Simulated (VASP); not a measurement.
# IrSeS in VASP: further runs, part 2 of 2

VASP 6.6.1. Earlier steps stand in the parts before.

**3. Single point, PBE+D3(BJ)**

This run uses another cell than the first one, of 102.93 Å³/atom, 1.005 times its volume.

Contents of INCAR:

```
ALGO = Fast
DIPOL = 0.5 0.5 0.500
EDIFF = 1E-7
ENCUT = 520
GGA = PE
IDIPOL = 3
ISIF = 2
ISMEAR = 0
IVDW = 12
LASPH = True
LCHARG = False
LDIPOL = True
LREAL = False
LWAVE = False
NBANDS = 18
NELM = 100
PREC = Accurate
SIGMA = 0.1
```

Contents of KPOINTS:

```
k-points
0
Gamma
  15 15 1
```

Contents of POSCAR:

```
IrSeS
1.0
    3.3380231084      0.0000000000      0.0000000000
   -1.6690115542      2.8908128103      0.0000000000
    0.0000000000      0.0000000000     32.0000000000
Ir S Se
1 1 1
Direct
    0.0000000000      0.0000000000      0.5060848175
    0.3333333333      0.6666666667      0.5450089259
    0.3333333333      0.6666666667      0.4489062566
```

Potentials or basis: VASP PAW PBE potentials, release 64 (Ir, S, Se).

Launch:

```sh
> cat potpaw_PBE.64/Ir/POTCAR potpaw_PBE.64/S/POTCAR potpaw_PBE.64/Se/POTCAR > POTCAR
> mpirun -np 1 vasp_std > vasp.out
```

OUTCAR:

```text
EDIFF = 1E-7
   ENCUT = 520
   GGA = PE
   ISIF = 2
   ISMEAR = 0
   IVDW = 12
   LASPH = True
   LREAL = False
   NELM = 100
   PREC = Accurate
 IVDW          = 12

 ion  position               nearest neighbor table
   1  0.000  0.000  0.506-   2 2.29   2 2.29   2 2.29   3 2.66   3 2.66   3 2.66
   2  0.333  0.667  0.545-   1 2.29   1 2.29   1 2.29
   3  0.333  0.667  0.449-   1 2.66   1 2.66   1 2.66

  LATTYP: Found a hexagonal cell.
 ALAT       =     3.3380231084
 C/A-ratio  =     9.5865124239

  Lattice vectors:

 A1 = (   3.3380231084,   0.0000000000,   0.0000000000)
 A2 = (  -1.6690115542,   2.8908128103,   0.0000000000)
 A3 = (   0.0000000000,   0.0000000000,  32.0000000000)

Analysis of symmetry for initial positions (statically):
=====================================================================
 Subroutine PRICEL returns:
 Original cell was already a primitive cell.

 Routine SETGRP: Setting up the symmetry group for a
 hexagonal supercell.

 Subroutine GETGRP returns: Found  6 space group operations
 (whereof  6 operations were pure point group operations)
 out of a pool of 24 trial point group operations.

The static configuration has the point symmetry C_3v.

Analysis of symmetry for dynamics (positions and initial velocities):
=====================================================================
 Subroutine PRICEL returns:
 Original cell was already a primitive cell.

 Routine SETGRP: Setting up the symmetry group for a
 hexagonal supercell.

 Subroutine GETGRP returns: Found  6 space group operations
 (whereof  6 operations were pure point group operations)
 out of a pool of 24 trial point group operations.

The dynamic configuration has the point symmetry C_3v.

 Subroutine INISYM returns: Found  6 space group operations
 (whereof  6 operations are pure point group operations),
 and found     1 'primitive' translations

----------------------------------------------------------------------------------------

                                     Primitive cell

  volume of cell :     308.7872

  direct lattice vectors                    reciprocal lattice vectors
     3.338023108  0.000000000  0.000000000     0.299578513  0.172961735  0.000000000
    -1.669011554  2.890812810  0.000000000     0.000000000  0.345923471  0.000000000
     0.000000000  0.000000000 32.000000000     0.000000000  0.000000000  0.031250000

  length of vectors
     3.338023108  3.338023108 32.000000000     0.345923471  0.345923471  0.031250000

  position of ions in fractional coordinates (direct lattice)
     0.000000000  0.000000000  0.506084818
     0.333333333  0.666666667  0.545008926
     0.333333333  0.666666667  0.448906257

  ion indices of the primitive-cell ions
   primitive index   ion index
                 1           1
                 2           2
                 3           3

----------------------------------------------------------------------------------------

 KPOINTS: k-points

Automatic generation of k-mesh.
 Grid dimensions read from file:
 generate k-points for:   15   15    1

 Generating k-lattice:

  Cartesian coordinates                     Fractional coordinates (reciprocal lattice)
     0.019971901  0.011530782  0.000000000     0.066666667  0.000000000  0.000000000
     0.000000000  0.023061565  0.000000000     0.000000000  0.066666667  0.000000000
     0.000000000  0.000000000  0.031250000     0.000000000  0.000000000  1.000000000

[... 40 lines left out ...]
   total plane-waves  NPLWV = 188160
   dimension x,y,z NGX =    28 NGY =   28 NGZ =  240
   dimension x,y,z NGXF=    56 NGYF=   56 NGZF=  480
   ions per type =               1   1   1
   NGX,Y,Z   is equivalent  to a cutoff of  13.95, 13.95, 12.47 a.u.
   NGXF,Y,Z  is equivalent  to a cutoff of  27.89, 27.89, 24.94 a.u.
 SYSTEM =  unknown system
   PREC   = accura    normal or accurate (medium, high low for compatibility)
   ISTART =      0    job   : 0-new  1-cont  2-samecut
   ICHARG =      2    charge: 1-file 2-atom 10-const
   ISPIN  =      1    spin polarized calculation?
   LNONCOLLINEAR =      F non collinear calculations
   LSORBIT =      F    spin-orbit coupling
   LASPH  =      T    aspherical Exc in radial PAW
   ENCUT  =  520.0 eV  38.22 Ry    6.18 a.u.   6.21  6.21 59.50*2*pi/ulx,y,z
   NELM   =    100;   NELMIN=  2; NELMDL= -5     # of ELM steps
   EDIFF  = 0.1E-06   stopping-criterion for ELM
   LREAL  =      F    real-space projection
   EDIFFG = 0.1E-05   stopping-criterion for IOM
   NSW    =      0    number of steps for IOM
   IBRION =     -1    ionic relax: 0-MD 1-quasi-New 2-CG
   NFREE  =      0    steps in history (QN), initial steepest desc. (CG)
   ISIF   =      2    stress and relaxation
   ISYM   =      2    0-nonsym 1-usesym 2-fastsym
   POTIM  = 0.5000    time-step for ionic-motion
   TEBEG  =    0.0;   TEEND  =   0.0 temperature during run
   PSTRESS=    0.0 pullay stress
   NELECT =      21.0000    total number of electrons
   NUPDOWN=      -1.0000    fix difference up-down
   EMIN   =  10.00;   EMAX   =-10.00  energy-range for DOS
   EFERMI =   0.00;   METHOD = LEGACY
   ISMEAR =     0;   SIGMA  =   0.10  broadening in eV -4-tet -1-fermi 0-gaus
   EFERMI_NEDOS =   21; number of points for ismear=-14 and -15
   IALGO  =     68    algorithm
   IMIX   =      4    mixing-type and parameters
     AMIX     =   0.40;   BMIX     =  1.00
     AMIX_MAG =   1.60;   BMIX_MAG =  1.00
  volume/ion in A,a.u.               =     102.93       694.60
  Fermi-wavevector in a.u.,A,eV,Ry     =   0.668233  1.262778  6.075489  0.446536
  Thomas-Fermi vector in A             =   1.743083
   LORBIT       =      0    0 simple, 1 ext, 2 COOP (PROOUT), +10 PAW based schemes
   GGA     = PE    functional components
   LHFCALC =     F    Hartree Fock is set to
   AEXX    =    0.0000 exact exchange contribution
   IVDW    =    12    specifies the selected vdW correction
   LEPSILON=     F    determine dielectric tensor
   LRPA    =     F    only Hartree local field effects (RPA)
 non-spin polarized calculation
 RMM-DIIS sequential band-by-band and
 Gauss-broadening in eV      SIGMA  =   0.10
  energy-cutoff  :      520.00
  volume of cell :      308.79
 maximum number of plane-waves:      8363
 NGX is ok and might be reduce to    28
   NGX = 13   NGY = 13   NGZ =119

 dipolmoment           0.000000      0.000000      0.046400 electrons x Angstroem

 number of electron      21.0000000 magnetization

 dipolmoment           0.000000      0.000000     -0.015626 electrons x Angstroem

 Free energy of the ion-electron system (eV)
  ---------------------------------------------------
  ext. energy  EPLUGINS =         0.00000000
  ---------------------------------------------------
  free energy    TOTEN  =       -16.34902653 eV

  energy without entropy =      -16.33858742  energy(sigma->0) =      -16.34380697

 E-fermi :  -2.8389     XC(G=0):  -2.3746

 val. band max:       -2.8399332982   @ k =   0.2667   0.0667   0.0000
 cond. band min:      -2.7563929502   @ k =   0.4000   0.2000   0.0000
 fundamental gap:      0.0835403480
 Fermi energy:        -2.8389245396

 k-point     1 :       0.0000    0.0000    0.0000
  band No.  band energies     occupation
      1     -18.3783      2.00000
      2     -16.7246      2.00000
      3      -9.7814      2.00000
      4      -8.2768      2.00000
      5      -8.2768      2.00000
      6      -6.1860      2.00000
[... 481 lines left out ...]
      5      -8.1210      2.00000
      6      -7.4660      2.00000
[... 10 lines left out ...]
     17       5.2291      0.00000
     18       6.0538      0.00000

 [... further k-points ...]

------------------------ aborting loop because EDIFF is reached ----------------------------------------

 vacuum level on the upper side and lower side of the slab       (xc-potential included)        -0.151         0.136

 Edisp (eV)   -0.91639

 E8    (eV) :    -0.4072

  FORCE on cell =-STRESS in cart. coord.  units (eV):
  Direction    XX          YY          ZZ          XY          YZ          ZX
  --------------------------------------------------------------------------------------
  -------------------------------------------------------------------------------------
  Total       0.00374     0.00374     0.08272     0.00000    -0.00000     0.00000
  in kB       0.01942     0.01942     0.42922     0.00000    -0.00000     0.00000
  external pressure =        0.16 kB  Pullay stress =        0.00 kB

 VOLUME and BASIS-vectors are now :
 -----------------------------------------------------------------------------
  energy-cutoff  :      520.00
  volume of cell :      308.79
      direct lattice vectors                 reciprocal lattice vectors
     3.338023108  0.000000000  0.000000000     0.299578513  0.172961735  0.000000000
    -1.669011554  2.890812810  0.000000000     0.000000000  0.345923471  0.000000000
     0.000000000  0.000000000 32.000000000     0.000000000  0.000000000  0.031250000

 POSITION                                       TOTAL-FORCE (eV/Angst)
 -----------------------------------------------------------------------------------
      0.00000      0.00000     16.19471         0.000000     -0.000000      0.071500
     -0.00000      1.92721     17.44029        -0.000000     -0.000000     -0.010189
     -0.00000      1.92721     14.36500         0.000000      0.000000     -0.061310
 -----------------------------------------------------------------------------------
    total drift:                                0.000000     -0.000000     -0.000125

  FREE ENERGIE OF THE ION-ELECTRON SYSTEM (eV)
  ---------------------------------------------------
  free  energy   TOTEN  =       -17.2654211135 eV

  energy  without entropy=      -17.2549820031  energy(sigma->0) =      -17.26020156

 vacuum level on the upper side and lower side of the slab         1.900         2.192
```

OSZICAR:

```text
N       E                     dE             d eps       ncg     rms          rms(c)
DAV:   1     0.174108212950E+03    0.17411E+03   -0.63303E+03   972   0.797E+02
DAV:   2     0.407762051872E+01   -0.17003E+03   -0.15291E+03  1402   0.191E+02
DAV:   3    -0.166357831215E+02   -0.20713E+02   -0.20423E+02  1350   0.718E+01
DAV:   4    -0.170877872760E+02   -0.45200E+00   -0.45004E+00  1260   0.133E+01
[... 20 lines left out ...]
RMM:  25    -0.163490256342E+02   -0.32492E-06   -0.21516E-08   827   0.858E-04    0.748E-04
RMM:  26    -0.163490261303E+02   -0.49615E-06   -0.33053E-08   873   0.122E-03    0.236E-04
RMM:  27    -0.163490263599E+02   -0.22960E-06   -0.80286E-09   797   0.834E-04    0.103E-04
RMM:  28    -0.163490264818E+02   -0.12188E-06   -0.36455E-09   616   0.301E-04    0.320E-04
RMM:  29    -0.163490265268E+02   -0.45028E-07   -0.14523E-09   586   0.310E-04
   1 F= -.17265421E+02 E0= -.17260202E+02  d E =-.104391E-01
```

stdout:

```text
POSCAR found type information on POSCAR IrS Se
 POSCAR found :  3 types and       3 ions
 scaLAPACK will be used
 LDA part: xc-table for (Slater+PW92), standard interpolation
 POSCAR, INCAR and KPOINTS ok, starting setup
 FFT: planning ... GRIDC
 FFT: planning ... GRID_SOFT
 FFT: planning ... GRID
 WAVECAR not read
 entering main loop
```

Wall time 4.1 min (1 thread of Intel Xeon Platinum 8488C (Sapphire Rapids), shared host); peak memory 0.52 GiB.

What came out:

| Property | Result |
| --- | --- |
| Free energy | -17.2654 eV |
| Largest force | 0.071 eV/Å |
| Band gap on the k mesh | none (metal or under the smearing width) |
| Dispersion energy per atom | -0.305 eV |

Forces on the atoms (eV/Å):
```
Ir   0.000  0.000  0.071
S    0.000  0.000 -0.010
Se   0.000  0.000 -0.061
```

Levels at points of the mesh, in eV from the Fermi level:
```csv
k point,band 8,band 9,band 10,band 11,band 12,band 13,band 14,band 15
"(0.00, 0.00, 0.00)",-3.18,-1.04,1.26,1.26,1.68,1.68,3.51,4.46
```

Spin-orbit coupling is left out, which matters for the levels of Ir.

**4. Single point, PBE+D3(BJ), collinear spin, typed start**

This run uses another cell than the first one, of 99.38 Å³/atom, 0.970 times its volume.

Contents of INCAR:

```
SYSTEM = IrSeS
ALGO = Normal
DIPOL = 0.5 0.5 0.500
EDIFF = 1E-7
ENCUT = 520
GGA = PE
IDIPOL = 3
ISIF = 2
ISMEAR = 0
ISPIN = 2
IVDW = 12
LASPH = .TRUE.
LCHARG = .TRUE.
LDIPOL = .TRUE.
LELF = .TRUE.
LMAXMIX = 4
LORBIT = 11
LREAL = .FALSE.
LVACPOTAV = .TRUE.
LVHAR = .TRUE.
LWAVE = .FALSE.
MAGMOM = 1 0 0
NBANDS = 22
NELM = 150
PREC = Accurate
SIGMA = 0.1
```

Contents of KPOINTS:

```
k-points
0
G
  6 6 1
  0 0 0
```

Contents of POSCAR:

```
IrSeS
1.0
    3.2799269600      0.0000000000      0.0000000000
   -1.6399634800      2.8405000699      0.0000000000
    0.0000000000      0.0000000000     32.0000000000
Ir S Se
1 1 1
Direct
    0.0000000000      0.0000000000      0.5000000000
    0.3333333333      0.6666666667      0.5481135454
    0.3333333333      0.6666666667      0.4518864546
```

Launch:

```sh
> cat potpaw_PBE.64/Ir/POTCAR potpaw_PBE.64/S/POTCAR potpaw_PBE.64/Se/POTCAR > POTCAR
> mpirun -np 1 vasp_std > vasp.out
```

Run time: 2.5 min. Hardware: 1 thread of Intel Xeon Platinum 8488C (Sapphire Rapids), shared host; peak memory 0.51 GiB.

Results (log left out):

```yaml
Free_energy: -16.7862 eV
Largest_force: 1.291 eV/Å
Band_gap_on_the_k_mesh: none (metal or under the smearing width)
Net_moment: 0.00 μB per cell
Valence_electrons_inside_the_program's_atomic_spheres: Ir 8.43; S 3.60; Se 3.84
Dispersion_energy_per_atom: -0.318 eV
Work_function_of_the_upper_face: 4.99 eV
Work_function_of_the_lower_face: 4.16 eV
```

Forces on the atoms (eV/Å):
```
Ir   0.000  0.000  1.291
S    0.000  0.000 -0.622
Se   0.000  0.000 -0.669
```

Levels at points of the mesh, in eV from the Fermi level:
Spin up:
```
           k point  band 8  band 9  band 10  band 11  band 12  band 13  band 14  band 15
(0.00, 0.00, 0.00)   -2.85   -2.44     0.79     0.79     1.58     1.58     3.37     4.16
(0.50, 0.00, 0.00)   -2.73   -2.72    -0.77    -0.62     1.69     2.07     3.08     6.13
```
Spin down:
```csv
k point,band 9,band 10,band 11,band 12,band 13,band 14
"(0.00, 0.00, 0.00)",-2.44,0.79,0.79,1.58,1.58,3.36
"(0.50, 0.00, 0.00)",-2.72,-0.77,-0.62,1.69,2.07,3.08
```

Caveat: the k mesh is coarse (spacing up to 0.37 Å⁻¹), so the values aren't converged. Spin-orbit coupling is left out, which matters for the levels of Ir.

**5. Summary**

| spin | cell | k mesh | mesh quality | gap on the mesh (eV) | largest force (eV/Å) | work function (eV) |
| --- | --- | --- | --- | --- | --- | --- |
| off | P3m1, 102.45 Å³/atom | 15 × 15 × 1 | not flagged | none | 0.05 | 4.74 |
| off | P3m1, 102.93 Å³/atom | 15 × 15 × 1 | not flagged | none | 0.07 | - |
| collinear, typed start | P3m1, 99.38 Å³/atom | 6 × 6 × 1 | coarse | none | 1.29 | 4.99 |

Alike in all rows: task single point; level PBE+D3(BJ); potentials or basis VASP PAW PBE potentials, release 64 (Ir, S, Se); cutoff (eV) 520; smearing gaussian 0.1 eV.

Caveats: some runs use coarse meshes.

Absolute energies hang on the potentials; compare differences alone.
